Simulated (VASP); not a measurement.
VASP runs on PdCl$_{2}$ (space group R-3) share one base input (LDA (Ceperley-Alder, Perdew-Zunger), plane waves, VASP's LDA PAW potentials (set 64)) and change the settings named in each case.

### INCAR
```
! general
SYSTEM =PdCl2
PREC   =Accurate
ENCUT  =300
LREAL  =Auto   ! projection in real space or not
LASPH  =T

! electronic loop
EDIFF  =1E-6   ! SCF stop (eV)
NELM   =100
ALGO   =Normal   ! blocked Davidson
LMAXMIX=4   ! l cut-off of mixed one-centre charges

! smearing
ISMEAR =0
SIGMA  =0.01   ! width (eV)

! ions
ISIF   =2

! output
LWAVE  =F
LCHARG =F
```

**KPOINTS**
```
Automatic mesh
0
Gamma
3 3 3
0 0 0
```

File POSCAR:
```
PdCl2
1.0
  6.6869030000   3.8606850000   3.0222160000
 -6.6869030000   3.8606850000   3.0222160000
  0.0000000000  -7.7213710000   3.0222160000
Pd Cl
6 12
Cartesian
 -1.7847344107  -0.7725239819   7.6770935275
  1.7847344107   0.7725229819   1.3895544725
  1.5613918505  -1.1593646523   7.6770935275
 -1.5613918505   1.1593636523   1.3895544725
  0.2233425602   1.9318860941   7.6770935275
 -0.2233425602  -1.9318870941   1.3895544725
  4.6958107627   1.1864654827   3.0276257666
 -4.6958107627  -1.1864664827   6.0390222334
 -3.3754148963   3.4734582605   3.0276257666
  3.3754148963  -3.4734592605   6.0390222334
 -1.3203958664  -4.6599247450   3.0276257666
  1.3203958664   4.6599237450   6.0390222334
 -1.7697557480  -0.7667324092   2.7383996954
  1.7697557480   0.7667314092   6.3282483046
  1.5488873419  -1.1492877189   2.7383996954
 -1.5488873419   1.1492867189   6.3282483046
  0.2208684061   1.9160192221   2.7383996954
 -0.2208684061  -1.9160202220   6.3282483046
```

POTCAR, in this order: Pd Cl (LDA.64 set). Program: vasp_std.

```csv
change,E(σ→0) (eV/atom),pressure (GPa),gap on the mesh (eV)
base run,-4.0975,-6.89,1.14
"EDIFF = 1E-09, ENCUT = 420, KPOINTS 5×5×5 Γ-centred mesh",-4.0965,-6.62,1.13
"ENCUT = 150, KPOINTS 4×4×4 Γ-centred mesh",-3.6241,-106.24,1.15
"ENCUT = 150, KPOINTS 8×8×8 Γ-centred mesh shifted by (0.5, 0.5, 0.5)",-3.6275,-106.18,1.18
ENCUT = 180,-3.9948,-46.46,1.18
```
 Energies of different potentials or functionals have different zeros. At this cut-off the stress carries a Pulay error, which pulls relaxed volumes low.

The structure comes from a computed database's PdCl2 entry; how it stands against other phases isn't given here. The cell was not relaxed at this level, and it may have been scaled.
